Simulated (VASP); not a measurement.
# NbGe2N4 (NbGe2N4 bilayer, AA') in VASP: single point with LDA

Aim: the single point of NbGe2N4 (NbGe2N4 bilayer, AA') with LDA.

All numbers are computed with VASP 6.6.1; they aren't measurements. Logs are shortened: lines on timing, memory, paths and dates and some standing lists are left out, and cuts for length are marked.

## 1. The cell of the first run

The cell holds a slab with vacuum, 14 atoms: a = 3.029 Å, b = 3.029 Å, c = 35.237 Å, α = 90.00°, β = 90.00°, γ = 120.00°.

## 2. Single point, LDA

The input, INCAR:

```
ALGO = Normal
DIPOL = 0.5 0.5 0.500
EDIFF = 1E-7
EFIELD = 0.1
ENCUT = 520
IDIPOL = 3
ISIF = 2
ISMEAR = -1
LASPH = True
LCHARG = True
LDIPOL = True
LELF = True
LREAL = False
LVACPOTAV = True
LVHAR = True
LWAVE = False
NBANDS = 74
NELM = 60
PREC = Accurate
SIGMA = 0.02585
```

The input, KPOINTS:

```
k-points
0
Gamma
  12 12 1
```

The input, POSCAR:

```
NbGe2N4
1.0
    3.0293565563      0.0000000000      0.0000000000
   -1.5146782781      2.6234997349      0.0000000000
    0.0000000000      0.0000000000     35.2367049267
N Ge Nb
8 4 2
Direct
    0.0000000000      0.0000000000      0.2554135572
    0.3333333333      0.6666666667      0.3246051128
    0.3333333333      0.6666666667      0.3931585001
    0.0000000000      0.0000000000      0.4622172673
    0.3333333333      0.6666666667      0.5377750005
    0.0000000000      0.0000000000      0.6068368161
    0.0000000000      0.0000000000      0.6754082603
    0.3333333333      0.6666666667      0.7446795875
    0.3333333333      0.6666666667      0.2719200669
    0.3333333333      0.6666666667      0.4457913715
    0.0000000000      0.0000000000      0.5542007792
    0.0000000000      0.0000000000      0.7280167866
    0.0000000000      0.0000000000      0.3588686688
    0.3333333333      0.6666666667      0.6411082376
```

Potentials or basis: VASP PAW LDA potentials, release 64 (N, Ge_d, Nb_sv).

Run with:

```console
cat potpaw_LDA.64/N/POTCAR potpaw_LDA.64/Ge_d/POTCAR potpaw_LDA.64/Nb_sv/POTCAR > POTCAR
mpirun -np 1 vasp_std > vasp.out
```

OUTCAR:

```text
EDIFF = 1E-7
   ENCUT = 520
   ISIF = 2
   ISMEAR = -1
   LASPH = True
   LREAL = False
   NELM = 60
   PREC = Accurate

 ion  position               nearest neighbor table
   1  0.000  0.000  0.255-   9 1.84   9 1.84   9 1.84
   2  0.333  0.667  0.325-   9 1.86  13 2.13  13 2.13  13 2.13
   3  0.333  0.667  0.393-  10 1.85  13 2.13  13 2.13  13 2.13
   4  0.000  0.000  0.462-  10 1.84  10 1.84  10 1.84
   5  0.333  0.667  0.538-  11 1.84  11 1.84  11 1.84
   6  0.000  0.000  0.607-  11 1.85  14 2.13  14 2.13  14 2.13
   7  0.000  0.000  0.675-  12 1.85  14 2.13  14 2.13  14 2.13
   8  0.333  0.667  0.745-  12 1.84  12 1.84  12 1.84
   9  0.333  0.667  0.272-   1 1.84   1 1.84   1 1.84   2 1.86
  10  0.333  0.667  0.446-   4 1.84   4 1.84   4 1.84   3 1.85
  11  0.000  0.000  0.554-   5 1.84   5 1.84   5 1.84   6 1.85
  12  0.000  0.000  0.728-   8 1.84   8 1.84   8 1.84   7 1.85
  13  0.000  0.000  0.359-   2 2.13   2 2.13   2 2.13   3 2.13   3 2.13   3 2.13
  14  0.333  0.667  0.641-   6 2.13   6 2.13   6 2.13   7 2.13   7 2.13   7 2.13

  LATTYP: Found a hexagonal cell.
 ALAT       =     3.0293565563
 C/A-ratio  =    11.6317456436

  Lattice vectors:

 A1 = (   3.0293565563,   0.0000000000,   0.0000000000)
 A2 = (  -1.5146782781,   2.6234997349,   0.0000000000)
 A3 = (   0.0000000000,   0.0000000000,  35.2367049267)

Analysis of symmetry for initial positions (statically):
=====================================================================
 Subroutine PRICEL returns:
 Original cell was already a primitive cell.

 Routine SETGRP: Setting up the symmetry group for a
 hexagonal supercell.

 Subroutine GETGRP returns: Found  6 space group operations
 (whereof  6 operations were pure point group operations)
 out of a pool of 24 trial point group operations.

The static configuration has the point symmetry C_3v.

Analysis of symmetry for dynamics (positions and initial velocities):
=====================================================================
 An external electric field (EFIELD) may reduce the allowed symmetry operations
 Subroutine PRICEL returns:
 Original cell was already a primitive cell.

 Routine SETGRP: Setting up the symmetry group for a
 hexagonal supercell.

 Subroutine GETGRP returns: Found  6 space group operations
 (whereof  6 operations were pure point group operations)
 out of a pool of 24 trial point group operations.

The dynamic configuration has the point symmetry C_3v.

 Subroutine INISYM returns: Found  6 space group operations
 (whereof  6 operations are pure point group operations),
 and found     1 'primitive' translations

----------------------------------------------------------------------------------------

                                     Primitive cell

  volume of cell :     280.0443

  direct lattice vectors                    reciprocal lattice vectors
     3.029356556  0.000000000  0.000000000     0.330103103  0.190585115  0.000000000
    -1.514678278  2.623499735  0.000000000     0.000000000  0.381170231  0.000000000
     0.000000000  0.000000000 35.236704927     0.000000000  0.000000000  0.028379498

  length of vectors
     3.029356556  3.029356556 35.236704927     0.381170231  0.381170231  0.028379498

  position of ions in fractional coordinates (direct lattice)
     0.000000000  0.000000000  0.255413557
     0.333333333  0.666666667  0.324605113
     0.333333333  0.666666667  0.393158500
     0.000000000  0.000000000  0.462217267
     0.333333333  0.666666667  0.537775000
     0.000000000  0.000000000  0.606836816
     0.000000000  0.000000000  0.675408260
     0.333333333  0.666666667  0.744679588
     0.333333333  0.666666667  0.271920067
     0.333333333  0.666666667  0.445791372
     0.000000000  0.000000000  0.554200779
     0.000000000  0.000000000  0.728016787
     0.000000000  0.000000000  0.358868669
     0.333333333  0.666666667  0.641108238

  ion indices of the primitive-cell ions
   primitive index   ion index
                 1           1
                 2           2
                 3           3
                 4           4
                 5           5
                 6           6
                 7           7
                 8           8
                 9           9
                10          10
                11          11
                12          12
                13          13
                14          14

----------------------------------------------------------------------------------------

 KPOINTS: k-points

Automatic generation of k-mesh.
 Grid dimensions read from file:
 generate k-points for:   12   12    1

 Generating k-lattice:

  Cartesian coordinates                     Fractional coordinates (reciprocal lattice)
     0.027508592  0.015882093  0.000000000     0.083333333  0.000000000  0.000000000
     0.000000000  0.031764186  0.000000000     0.000000000  0.083333333  0.000000000
     0.000000000  0.000000000  0.028379498     0.000000000  0.000000000  1.000000000

  Length of vectors
     0.031764186  0.031764186  0.028379498

  Shift w.r.t. Gamma in fractional coordinates (k-lattice)
     0.000000000  0.000000000  0.000000000

 Subroutine IBZKPT returns following result:
 ===========================================

 Found     19 irreducible k-points:

 Following reciprocal coordinates:
            Coordinates               Weight
  0.000000  0.000000  0.000000      1.000000
  0.083333  0.000000  0.000000      6.000000
  0.166667  0.000000  0.000000      6.000000
  0.250000  0.000000  0.000000      6.000000
  0.333333  0.000000  0.000000      6.000000
  0.416667  0.000000  0.000000      6.000000
[... 11 lines left out ...]
  0.333333  0.250000  0.000000     12.000000
  0.333333  0.333333  0.000000      2.000000
   k-points           NKPTS =     19   k-points in BZ     NKDIM =     19   number of bands    NBANDS=     74
   number of dos      NEDOS =    301   number of ions     NIONS =     14
   total plane-waves  NPLWV = 155520
   dimension x,y,z NGX =    24 NGY =   24 NGZ =  270
   dimension x,y,z NGXF=    48 NGYF=   48 NGZF=  540
   ions per type =               8   4   2
   NGX,Y,Z   is equivalent  to a cutoff of  13.17, 13.17, 12.74 a.u.
   NGXF,Y,Z  is equivalent  to a cutoff of  26.34, 26.34, 25.48 a.u.
 SYSTEM =  unknown system
   PREC   = accura    normal or accurate (medium, high low for compatibility)
   ISTART =      0    job   : 0-new  1-cont  2-samecut
   ICHARG =      2    charge: 1-file 2-atom 10-const
   ISPIN  =      1    spin polarized calculation?
   LNONCOLLINEAR =      F non collinear calculations
   LSORBIT =      F    spin-orbit coupling
   LASPH  =      T    aspherical Exc in radial PAW
   ENCUT  =  520.0 eV  38.22 Ry    6.18 a.u.   5.63  5.63 65.52*2*pi/ulx,y,z
   NELM   =     60;   NELMIN=  2; NELMDL= -5     # of ELM steps
   EDIFF  = 0.1E-06   stopping-criterion for ELM
   LREAL  =      F    real-space projection
   EDIFFG = 0.1E-05   stopping-criterion for IOM
   NSW    =      0    number of steps for IOM
   IBRION =     -1    ionic relax: 0-MD 1-quasi-New 2-CG
   NFREE  =      0    steps in history (QN), initial steepest desc. (CG)
   ISIF   =      2    stress and relaxation
   ISYM   =      2    0-nonsym 1-usesym 2-fastsym
   POTIM  = 0.5000    time-step for ionic-motion
   TEBEG  =    0.0;   TEEND  =   0.0 temperature during run
   PSTRESS=    0.0 pullay stress
   NELECT =     122.0000    total number of electrons
   NUPDOWN=      -1.0000    fix difference up-down
   EMIN   =  10.00;   EMAX   =-10.00  energy-range for DOS
   EFERMI =   0.00;   METHOD = LEGACY
   ISMEAR =    -1;   SIGMA  =   0.03  broadening in eV -4-tet -1-fermi 0-gaus
   EFERMI_NEDOS =   21; number of points for ismear=-14 and -15
   IALGO  =     38    algorithm
   IMIX   =      4    mixing-type and parameters
     AMIX     =   0.40;   BMIX     =  1.00
     AMIX_MAG =   1.60;   BMIX_MAG =  1.00
  volume/ion in A,a.u.               =      20.00       134.99
  Fermi-wavevector in a.u.,A,eV,Ry     =   1.241040  2.345226 20.955434  1.540181
  Thomas-Fermi vector in A             =   2.375455
   LORBIT       =      0    0 simple, 1 ext, 2 COOP (PROOUT), +10 PAW based schemes
   GGA     = CA    functional components
   LHFCALC =     F    Hartree Fock is set to
   AEXX    =    0.0000 exact exchange contribution
   IVDW    =     0    specifies the selected vdW correction
   LEPSILON=     F    determine dielectric tensor
   LRPA    =     F    only Hartree local field effects (RPA)
 non-spin polarized calculation
  energy-cutoff  :      520.00
  volume of cell :      280.04
 maximum number of plane-waves:      7631
 NGX is ok and might be reduce to    24
   NGX = 11   NGY = 11   NGZ =131

 dipolmoment           0.000000      0.000000     -0.057369 electrons x Angstroem

 number of electron     122.0000028 magnetization

 dipolmoment           0.000000      0.000000      0.082538 electrons x Angstroem

 Free energy of the ion-electron system (eV)
  ---------------------------------------------------
  ext. energy  EPLUGINS =         0.00000000
  ---------------------------------------------------
  free energy    TOTEN  =      -122.37817314 eV

  energy without entropy =     -122.35691158  energy(sigma->0) =     -122.36754236

 E-fermi :   1.6254     XC(G=0):  -7.1994

 val. band max:        1.6213317567   @ k =   0.2500   0.2500   0.0000
 cond. band min:       1.6380930589   @ k =   0.3333   0.1667   0.0000
 fundamental gap:      0.0167613022
 Fermi energy:         1.6253534054

 k-point     1 :       0.0000    0.0000    0.0000
  band No.  band energies     occupation
      1     -52.9918      2.00000
      2     -52.9885      2.00000
      3     -29.3318      2.00000
      4     -29.3292      2.00000
      5     -28.8533      2.00000
      6     -28.8533      2.00000
[... 65 lines left out ...]
     72       5.6576      0.00000
     73       5.6609      0.00000

 k-point     2 :       0.0833    0.0000    0.0000
  band No.  band energies     occupation
      1     -52.9834      2.00000
      2     -52.9801      2.00000
      3     -29.3167      2.00000
      4     -29.3141      2.00000
      5     -28.9261      2.00000
      6     -28.9227      2.00000
[... 65 lines left out ...]
     72       5.8590      0.00000
     73       5.8624      0.00000

 k-point     3 :       0.1667    0.0000    0.0000
  band No.  band energies     occupation
      1     -52.9605      2.00000
      2     -52.9572      2.00000
      3     -29.2751      2.00000
      4     -29.2725      2.00000
      5     -29.1206      2.00000
      6     -29.1172      2.00000
[... 1205 lines left out ...]
     72       7.1542      0.00000
     73       8.4559      0.00000

 k-point    19 :       0.3333    0.3333    0.0000
  band No.  band energies     occupation
      1     -52.8495      2.00000
      2     -52.8462      2.00000
      3     -29.6453      2.00000
      4     -29.6419      2.00000
      5     -29.4630      2.00000
      6     -29.4596      2.00000
[... 65 lines left out ...]
     72       7.2803      0.00000
     73       8.8086      0.00000
 [bands above 73 left out]

------------------------ aborting loop because EDIFF is reached ----------------------------------------

  FORCE on cell =-STRESS in cart. coord.  units (eV):
  Direction    XX          YY          ZZ          XY          YZ          ZX
  --------------------------------------------------------------------------------------
  -------------------------------------------------------------------------------------
  Total        0.5887690      0.5887690      0.6240141      0.0000000      0.0000000     -0.0000000
  in kB        3.3684400      3.3684400      3.5700828      0.0000000      0.0000000     -0.0000000
  external PRESSURE =       3.4356543 kB  Pullay stress =       0.0000000 kB

 VOLUME and BASIS-vectors are now :
 -----------------------------------------------------------------------------
  energy-cutoff  :      520.00
  volume of cell :      280.04
      direct lattice vectors                 reciprocal lattice vectors
     3.029356556  0.000000000  0.000000000     0.330103103  0.190585115  0.000000000
    -1.514678278  2.623499735  0.000000000     0.000000000  0.381170231  0.000000000
     0.000000000  0.000000000 35.236704927     0.000000000  0.000000000  0.028379498

 POSITION                                       TOTAL-FORCE (eV/Angst)
 -----------------------------------------------------------------------------------
      0.00000      0.00000      8.99993        -0.000000     -0.000000     -0.049935
     -0.00000      1.74900     11.43801         0.000000      0.000000      0.052188
     -0.00000      1.74900     13.85361        -0.000000     -0.000000     -0.052847
      0.00000      0.00000     16.28701         0.000000     -0.000000      0.050301
     -0.00000      1.74900     18.94942        -0.000000      0.000000     -0.050135
      0.00000      0.00000     21.38293         0.000000     -0.000000      0.052831
      0.00000      0.00000     23.79916        -0.000000     -0.000000     -0.053662
     -0.00000      1.74900     26.24005         0.000000      0.000000      0.051151
     -0.00000      1.74900      9.58157         0.000000     -0.000000     -0.024062
     -0.00000      1.74900     15.70822        -0.000000      0.000000      0.023874
      0.00000      0.00000     19.52821        -0.000000     -0.000000     -0.023851
      0.00000      0.00000     25.65291         0.000000     -0.000000      0.024408
      0.00000      0.00000     12.64535        -0.000000     -0.000000      0.000359
     -0.00000      1.74900     22.59054         0.000000     -0.000000     -0.000619
 -----------------------------------------------------------------------------------
    total drift:                                0.000001     -0.000000      0.000028

  FREE ENERGIE OF THE ION-ELECTRON SYSTEM (eV)
  ---------------------------------------------------
  free  energy   TOTEN  =      -122.3781731358 eV

  energy  without entropy=     -122.3569115817  energy(sigma->0) =     -122.36754236

 vacuum level on the upper side and lower side of the slab         7.194         8.205
```

It took 33 min on 1 thread of Intel Xeon Platinum 8259CL at 2.50GHz (Skylake/Cascade Lake), shared host; peak memory 0.51 GiB.

Results:

- Free energy: -122.3782 eV
- Largest force: 0.054 eV/Å
- Band gap on the k mesh: zero (band 61 reaches 2.41 eV, above the bottom of band 62 at 1.51 eV)

Forces on the atoms (eV/Å):
```
N    0.000  0.000 -0.050
N    0.000  0.000  0.052
N    0.000  0.000 -0.053
N    0.000  0.000  0.050
N    0.000  0.000 -0.050
N    0.000  0.000  0.053
N    0.000  0.000 -0.054
N    0.000  0.000  0.051
Ge   0.000  0.000 -0.024
Ge   0.000  0.000  0.024
Ge   0.000  0.000 -0.024
Ge   0.000  0.000  0.024
Nb   0.000  0.000  0.000
Nb   0.000  0.000 -0.001
```

Levels at points of the mesh, in eV from the Fermi level:
```csv
k point,band 59,band 60,band 61,band 62,band 63,band 64
"(0.00, 0.00, 0.00)",-1.73,-1.08,0.57,0.79,2.33,2.35
"(0.50, 0.00, 0.00)",-1.63,-1.62,-0.07,-0.04,2.70,2.78
```
